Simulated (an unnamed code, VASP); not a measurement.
# PbAuS3: VASP beside the unnamed code

Wanted: the spread between two codes on one cell, functional and k mesh. The cell is generated by rule, not measured, and may not be a known phase. The cell is taken from a series of runs on this material, whose earlier steps may have relaxed, scaled, displaced or heated it; both programs get it as it stands.

Program: the unnamed code. Level of theory: plane waves, with VASP 6.6.1 beside it; PBE. Results are calculated unless marked as measured.

The structure was built from a prototype and need not be the compound's stable phase.

## 1. Set-up

The structure is cubic, space group Pm-3m (No. 221). Conventional cell: a = 5.188 Å, b = 5.188 Å, c = 5.188 Å, α = 90.00°, β = 90.00°, γ = 90.00°. Pb has 12 S at 3.67 Å nearest. Nearest to Au lie 6 S at 2.59 Å. Nearest to S lie 2 Au at 2.59 Å. Farther neighbours and most contacts between anions are not listed.

Structure file:

```cif
data_structure
_symmetry_space_group_name_H-M 'Pm-3m'
_symmetry_Int_Tables_number 221
_cell_length_a 5.1876
_cell_length_b 5.1876
_cell_length_c 5.1876
_cell_angle_alpha 90.000
_cell_angle_beta 90.000
_cell_angle_gamma 90.000
_cell_volume 139.60
loop_
_atom_site_label
_atom_site_type_symbol
_atom_site_symmetry_multiplicity
_atom_site_Wyckoff_symbol
_atom_site_fract_x
_atom_site_fract_y
_atom_site_fract_z
_atom_site_occupancy
Pb1 Pb 1 a 0.00000 0.00000 0.00000 1
Au1 Au 1 b 0.50000 0.50000 0.50000 1
S1 S 3 c 0.50000 0.50000 0.00000 1
```

## 2. The unnamed code: relaxation of cell and atoms, PBE

The unnamed code runs on its default PAW (the set named soft_2) files.

The relaxed volume is the usual yardstick between codes: in a stiff, nearly cubic crystal its relative difference is about their pressure difference at one cell divided by the bulk modulus.

input.yaml reads:

```yaml
crystal:
  lattice:
    - [5.1876, 0.0, 0.0]
    - [0.0, 5.1876, 0.0]
    - [0.0, 0.0, 5.1876]
  atoms:
    - { symbol: Pb, position: [0.0, 0.0, 0.0] }
    - { symbol: Au, position: [0.5, 0.5, 0.5] }
    - { symbol: S, position: [0.5, 0.5, 0.0] }
    - { symbol: S, position: [0.5, 0.0, 0.5] }
    - { symbol: S, position: [0.0, 0.5, 0.5] }
kpoints:
  mp_grid: { grid: [4, 4, 4] }
hamiltonian:
  xc: pbe
scf:
  occupations: { method: fermi_dirac, width: 0.02 }
relax:
  f_tol: 0.01
  max_steps: 80
  cell: {}
```

Launch:

```
> dft run input.yaml --threads 4 --pin off --max-ram 9216MiB --backend cpu --events-out ev --progress --plain --runs-dir out
```

Numbers of over 12 decimals in the logs are rounded to 6 here.

Output:

```text
Engine: dft, aarch64-unknown-linux-gnu
Pseudopotentials: kind: paw
Pseudopotential: Pb, paw, valence charge 14, recommended cutoff 420 eV (normal), Pb.paw
Pseudopotential: Au, paw, valence charge 19, recommended cutoff 420 eV (normal), Au.paw
Pseudopotential: S, paw, valence charge 6, recommended cutoff 420 eV (normal), S.paw
Functional definition: PBE
  parameter kappa = 0.804
  parameter beta = 0.066725
  exchange = pbe_x(kappa = kappa, mu = beta*pi^2/3)
  correlation = pbe_c(beta = beta)
Crystal: 5 atoms, lattice volume = 139.605 Å³
Basis set: ecut = 420 eV, 2777 PW (Γ), exchange–correlation on 72×72×72 points (8 copies of the dense FFT grid, shifted against one another)
Bands: 31, of which v1, the nominal top of the filled ones, is band 26 counted from 1 (25 counted from 0)
Symmetry: 48 space group operations
Space group: Pm-3m (ITA 221), of the structure as read, at distance tolerance 5.2e-5 Å
k-points: 10 of 64
Non-local potential: Pb, projectors of the file, l = 0: 2, l = 1: 2, l = 2: 2, l = 3: 2
Non-local potential: Au, projectors of the file, l = 0: 3, l = 1: 2, l = 2: 2, l = 3: 1
Non-local potential: S, projectors of the file, l = 0: 2, l = 1: 2, l = 2: 2
PAW form: soft (Blöchl's): semilocal exchange-correlation on the pseudo side does not see the compensation charge
PAW one-centre angular grid: Pb, 590 points (default); XC on 64 Gauss nodes
PAW one-centre angular grid: Au, 590 points (default); XC on 64 Gauss nodes
PAW one-centre angular grid: S, 110 points (default); XC on 64 Gauss nodes
Initial density: superposition of atomic densities (neutral atoms: chi_scale 0, normalization atom), corrected by the library's trained network
Initial wavefunctions: pseudopotential atomic-orbital guess
Functional: x = pbe(κ = 0.804, μ = 0.219515), c = pbe(β = 0.066725)
SCF iter   1: F=—  HF=-27760.202575 eV  |F-HF|=—  |Δ(HF+E_count)|=         —  Δρ=1.01e-2  dr2=1.92e-1  ethr=1.77e-3  ⟨swp⟩=7.9  Hψ=1387  notcnv=0
preconditioner: auto → Resta (q_TF=auto, 2.307 Å⁻¹)  ε∞=5.3  [insulator: Δε(μ)=0.319 eV  Ē_g=9.907 eV  σ=0.020 eV  W_gap=0.76  n_scr=26 (ndim 8)  ℏωp=20.6 eV  f_vac=0.005  D(μ)=3.61/eV (n_scr^D=26)  ε∞_Penn≈5.3]
SCF iter   2: F=—  HF=-27760.166200 eV  |F-HF|=—  |Δ(HF+E_count)|=   3.64e-2  Δρ=4.95e-3  dr2=5.44e-2  ethr=3.77e-4  ⟨swp⟩=2.0  Hψ=409  notcnv=0  defer=7
SCF iter   3: F=—  HF=-27760.150683 eV  |F-HF|=—  |Δ(HF+E_count)|=   1.55e-2  Δρ=5.88e-4  dr2=7.18e-4  ethr=1.07e-4  ⟨swp⟩=2.3  Hψ=510  notcnv=0  defer=7
SCF iter   4: F=—  HF=-27760.150619 eV  |F-HF|=—  |Δ(HF+E_count)|=   6.41e-5  Δρ=1.98e-4  dr2=6.43e-5  ethr=1.41e-6  ⟨swp⟩=2.4  Hψ=414  notcnv=0  defer=7
SCF iter   5: F=—  HF=-27760.150991 eV  |F-HF|=—  |Δ(HF+E_count)|=   3.72e-4  Δρ=4.37e-5  dr2=2.93e-6  ethr=1.26e-7  ⟨swp⟩=3.0  Hψ=657  notcnv=0  defer=7
SCF iter   6: F=—  HF=-27760.150994 eV  |F-HF|=—  |Δ(HF+E_count)|=   2.94e-6  Δρ=1.25e-5  dr2=3.01e-7  ethr=5.74e-9  ⟨swp⟩=2.5  Hψ=508  notcnv=0  defer=7
SCF iter   7: F=-27760.150994 eV  HF=-27760.150994 eV  |F-HF|=3.24e-8  |Δ(HF+E_count)|=   3.59e-7  Δρ=3.35e-6  dr2=2.30e-8  ethr=1.96e-10  ⟨swp⟩=4.3  Hψ=1026  notcnv=0
SCF 1 converged in 7 iterations: F = -27760.150994 eV  dr2 = 2.30e-8
  greatest PAW one-centre occupation: 1.000 electrons in one spin orbital (limit 2), on the Au atom at site 1 (counted from 0), in its partial waves of l = 0
relax step   1: F+E_penalty+E_count = -27760.15099400 eV  Δ(F+E_penalty+E_count) = +0.000e0 eV  max|allowed force component| = 8.236e-29 eV/Å  Δτ_max = 0.0000 Å  P = -8.460 GPa  Ω = 139.605 Å³  (7 SCF iters, dr2 threshold 1.00e-7 eV, accepted)
[...]
relax step   2: F+E_penalty+E_count = -27760.88610486 eV  Δ(F+E_penalty+E_count) = -7.351e-1 eV  max|allowed force component| = 1.043e-28 eV/Å  Δτ_max = 0.0000 Å  P = -2.635 GPa  Ω = 120.167 Å³  energy of the carried Pulay correction = +1.963e-3 eV  (6 SCF iters, dr2 threshold 5.00e-7 eV, accepted)
[...]
relax step   3: F+E_penalty+E_count = -27760.91860938 eV  Δ(F+E_penalty+E_count) = -3.250e-2 eV  max|allowed force component| = 1.307e-29 eV/Å  Δτ_max = 0.0000 Å  P = +1.449 GPa  Ω = 113.060 Å³  energy of the carried Pulay correction = +2.756e-3 eV  (6 SCF iters, dr2 threshold 5.00e-7 eV, accepted)
[...]
relax step   4: F+E_penalty+E_count = -27760.92828040 eV  Δ(F+E_penalty+E_count) = -9.671e-3 eV  max|allowed force component| = 1.328e-29 eV/Å  Δτ_max = 0.0000 Å  P = -0.043 GPa  Ω = 115.372 Å³  energy of the carried Pulay correction = +2.493e-3 eV  (6 SCF iters, dr2 threshold 5.00e-7 eV, accepted)
[...]
relax step   5: F+E_penalty+E_count = -27760.92596171 eV  Δ(F+E_penalty+E_count) = +2.319e-3 eV  max|allowed force component| = 2.960e-29 eV/Å  Δτ_max = 0.0000 Å  P = -0.048 GPa  Ω = 115.372 Å³  stress off target by 4.81e-2 GPa  SCF on the basis re-selected at this cell (its energy is not comparable with the rows above)  (6 SCF iters)
basis re-selected at this cell: Δ(F+E_penalty+E_count) = +2.319e-3 eV, ΔP = -0.005 GPa vs the last step (what re-selecting the basis moved, of the pressure what is left beyond the Pulay correction that the steps carried, after the strain that the cell walked since its last selection, with what the two solves' SCF thresholds leave and, on support functions, any second-order correction that the steps lacked; it is no m [...]
SCF converged after 6 iterations
Free energy (F): -27760.925962 eV
Harris-Foulkes:  -27760.925962 eV  (|F-HF|=7.28e-12)
Internal energy: -27760.921491 eV  (E = F + TS)
E sigma→0 (E₀):  -27760.923727 eV
Entropy (-TS):   -0.004470 eV (-0.894 meV/atom)
Fermi energy:    8.082880 eV
--- Per-component energies (eV) ---
  E_band       = -480.514002
  E_kinetic    = 1203.878703
  E_local      = -4554.235886  (includes V_loc(G=0)·N_el)
  E_nonlocal   = 508.974244
  E_hartree    = 1865.677029
  E_xc         = -737.619356
  E_vxc        = -666.463074  (∫ρ·V_xc dr)
  E_paw        = -21908.788837  (= ΣΔE_a)
  E_vpaw       = -704.023633  (= ΣTr[D̂ρ^β])
  E_aug_tail   = 0.001514  (compensation charges beyond the density's cutoff)
  E_ewald      = -4138.808903
  E_smearing   = -0.004470  (= −TS)
  E_closure    = 0.000000  (closes the sum)
  Σ components = -27760.925962   (vs F -27760.925962, Δ=0.00e0)
--- Forces (eV/Å), atoms counted from 1 ---
  atom   1  Pb    -0.00000000     0.00000000     0.00000000
  atom   2  Au     0.00000000     0.00000000     0.00000000
  atom   3  S      0.00000000     0.00000000     0.00000000
  atom   4  S      0.00000000     0.00000000    -0.00000000
  atom   5  S     -0.00000000     0.00000000     0.00000000
  max |Σ_I F_I| component: 4.13e-29 eV/Å
--- Stress (GPa, compression-positive) ---
       -0.048116       0.000000       0.000000
        0.000000      -0.048116      -0.000000
        0.000000      -0.000000      -0.048116
  P = ⅓ Tr σ = -0.0481 GPa (-0.481 kbar)
--- Relaxed structure (4 steps of the walk, 4 accepted, 1 SCFs on fresh bases) ---
  F+E_penalty+E_count = -27760.92596171 eV   max|allowed force component| = 2.960e-29 eV/Å   (the final SCF, on the basis selected at the relaxed cell)
  cell:  # Å, volume = 115.3717 Å³
    - [4.868178, 0, 0]
    - [0, 4.868178, 0]
    - [0, 0, 4.868178]
  atoms:
    - { symbol: Pb, position: [0, 0, 0] }
    - { symbol: Au, position: [0.5, 0.5, 0.5] }
    - { symbol: S, position: [0.5, 0.5, 0] }
    - { symbol: S, position: [0.5, 0, 0.5] }
    - { symbol: S, position: [0, 0.5, 0.5] }
```

It took 3.3 s on 4 threads of Arm Neoverse V2, shared host; peak memory 0.46 GiB.

[end of part 1 of 2]

[Lines on the potential files, build, host, timing and source positions are cut from VASP's logs without a mark.]

[Logs are printed without paths, hosts, clocks, repeated set-up lines and the standing remarks that a program may print on its own settings, such as how far it seeks lower states.]

[Hosts, paths, dates, database ids (printed as entryN), source tags and the programs' standing remarks are cut or masked in the printed files.]

[VASP runs that did not converge can be left out without a line of their own.]
